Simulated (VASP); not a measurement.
# A VASP 6.6.1 single-point calculation on AlAs

INCAR

```
EDIFF = 1E-7
PREC = Accurate
NELM = 72
ISIF = 2
ISMEAR = -1
LREAL = .FALSE.
LWAVE = .FALSE.
LASPH = .TRUE.
LCHARG = .FALSE.
ICHARG = 12
ENCUT = 520
SIGMA = 0.02
IBRION = -1
NBANDS = 11
GGA = PE
NSW = 0
```

KPOINTS

```
KPOINTS created by Atomic Simulation Environment
0
Gamma
8 8 8
0 0 0
```

POSCAR

```
Al As
 1.0000000000000000
     0.0283892464000000    2.8389246378999999    2.8389246378999999
     2.8389246378999999    0.0283892464000000    2.8389246378999999
     2.8389246378999999    2.8389246378999999    0.0283892464000000
 Al  As
   1   1
Cartesian
  0.0041395093027424  0.0041395093027424  0.0041395093027424
  1.4224201212472576  1.4224201212472576  1.4224201212472574
```

The recommended PBE PAW datasets give the neutral cell 8 valence electrons.

Command

```
mpirun -np 1 vasp_std
```

OSZICAR

```
N       E                     dE             d eps       ncg     rms          rms(c)
DAV:   1     0.137453170185E+02    0.13745E+02   -0.28702E+03  1430   0.537E+02
DAV:   2    -0.860061982861E+01   -0.22346E+02   -0.21270E+02  1764   0.882E+01
DAV:   3    -0.958302545687E+01   -0.98241E+00   -0.98099E+00  1843   0.181E+01
DAV:   4    -0.959076397203E+01   -0.77385E-02   -0.77380E-02  1622   0.189E+00
DAV:   5    -0.959091359547E+01   -0.14962E-03   -0.14962E-03  1797   0.258E-01
DAV:   6    -0.959091804150E+01   -0.44460E-05   -0.44460E-05  1670   0.443E-02
DAV:   7    -0.959091818222E+01   -0.14072E-06   -0.14072E-06  1808   0.725E-03
DAV:   8    -0.959091818683E+01   -0.46105E-08   -0.46086E-08  1374   0.132E-03
   1 F= -.95909182E+01 E0= -.95909182E+01  d E =-.250060E-11
```

From OUTCAR

```
k-points           NKPTS =     65   k-points in BZ     NKDIM =     65   number of bands    NBANDS=     11

   NELECT =       8.0000    total number of electrons

   dimension x,y,z NGX =    30 NGY =   30 NGZ =   30
   dimension x,y,z NGXF=    60 NGYF=   60 NGZF=   60

  energy-cutoff  :      520.00
  volume of cell :       45.07
      direct lattice vectors                 reciprocal lattice vectors
     0.028389246  2.838924638  2.838924638    -0.178787132  0.177016962  0.177016962
     2.838924638  0.028389246  2.838924638     0.177016962 -0.178787132  0.177016962
     2.838924638  2.838924638  0.028389246     0.177016962  0.177016962 -0.178787132

 k-points in reciprocal lattice and weights: KPOINTS created by Atomic Simulation Env
   0.00000000  0.00000000  0.00000000       0.002
   0.12500000  0.00000000 -0.00000000       0.012
   0.25000000  0.00000000 -0.00000000       0.012
   0.37500000  0.00000000 -0.00000000       0.012
   0.50000000  0.00000000 -0.00000000       0.006
   0.12500000  0.12500000  0.00000000       0.012
   0.25000000  0.12500000  0.00000000       0.023
   0.37500000  0.12500000  0.00000000       0.023
   ...

 E-fermi :   3.7466

 k-point     1 :       0.0000    0.0000    0.0000
  band No.  band energies     occupation
      1      -8.5827      2.00000
      2       3.2259      2.00000
      3       3.3255      2.00000
      4       3.3255      2.00000
      5       5.5903      0.00000
      6       7.9342      0.00000
      7       8.1051      0.00000
      8       8.1051      0.00000
      9      12.6731      0.00000
     10      12.7302      0.00000
     11      12.7302      0.00000

 k-point     2 :       0.1250    0.0000   -0.0000
  band No.  band energies     occupation
      1      -8.4358      2.00000
      2       1.9892      2.00000
      3       3.0949      2.00000
      4       3.1746      2.00000
      5       6.3357      0.00000
      6       8.2238      0.00000
      7       8.3754      0.00000
      8       8.3847      0.00000
      9      12.1106      0.00000
     10      12.1640      0.00000
     11      13.3982      0.00000

 k-point     3 :       0.2500    0.0000   -0.0000
  band No.  band energies     occupation
      1      -8.0319      2.00000
      2       0.1022      2.00000
      3       2.8070      2.00000
      4       2.8690      2.00000
      5       6.2424      0.00000
      6       8.5694      0.00000
      7       8.6995      0.00000
      8       9.9987      0.00000
      9      11.9586      0.00000
     10      12.0974      0.00000
     11      13.1814      0.00000

 k-point     4 :       0.3750    0.0000   -0.0000
  band No.  band energies     occupation
      1      -7.5199      2.00000
      2      -1.3874      2.00000
      3       2.5728      2.00000
      4       2.6191      2.00000
      5       5.9020      0.00000
      6       8.4739      0.00000
      7       8.5820      0.00000
      8      11.3492      0.00000
      9      13.1574      0.00000
     10      13.4242      0.00000
     11      13.4511      0.00000

 k-point     5 :       0.5000    0.0000   -0.0000
  band No.  band energies     occupation
      1      -7.2539      2.00000
      2      -1.9895      2.00000
      3       2.4869      2.00000
      4       2.5272      2.00000
      5       5.7697      0.00000
      6       8.3609      0.00000
      7       8.4670      0.00000
      8      11.4545      0.00000
      9      14.6752      0.00000
     10      15.2405      0.00000
     11      15.4455      0.00000

 ...

  Total        4.7472250      4.7472250      4.7472250     -0.0682524     -0.0682524     -0.0682524
  in kB      168.7416749    168.7416749    168.7416749     -2.4260541     -2.4260541     -2.4260541
  external PRESSURE =     168.7416749 kB  Pullay stress =       0.0000000 kB

 POSITION                                       TOTAL-FORCE (eV/Angst)
 -----------------------------------------------------------------------------------
      0.00414      0.00414      0.00414         0.006314      0.006314      0.006314
      1.42242      1.42242      1.42242        -0.006314     -0.006314     -0.006314
 -----------------------------------------------------------------------------------
    total drift:                               -0.003804     -0.003804     -0.003804

  FREE ENERGIE OF THE ION-ELECTRON SYSTEM (eV)
  ---------------------------------------------------
  free  energy   TOTEN  =        -9.5909181868 eV

  energy  without entropy=       -9.5909181868  energy(sigma->0) =       -9.59091819
```

It converged. Results: gap between bands v and c on the k mesh 1.89 eV; least direct gap on the k mesh 2.26 eV; pressure 16.9 GPa. Band v is the last that the valence electrons fill when counted band by band, and c is the next.

These settings aren't sound, so the numbers aren't properties of the crystal.

The fault: density file missing or never updated.

On sound settings PBE gives a gap of 1.37 eV on its mesh and a pressure of 3.3 GPa for the intended cell. This run's energy (σ→0) differs from it by -112 meV an atom.

The run took about 28 s on one core of a shared host (Intel Xeon Platinum 8488C) and held 0.16 GiB at most.
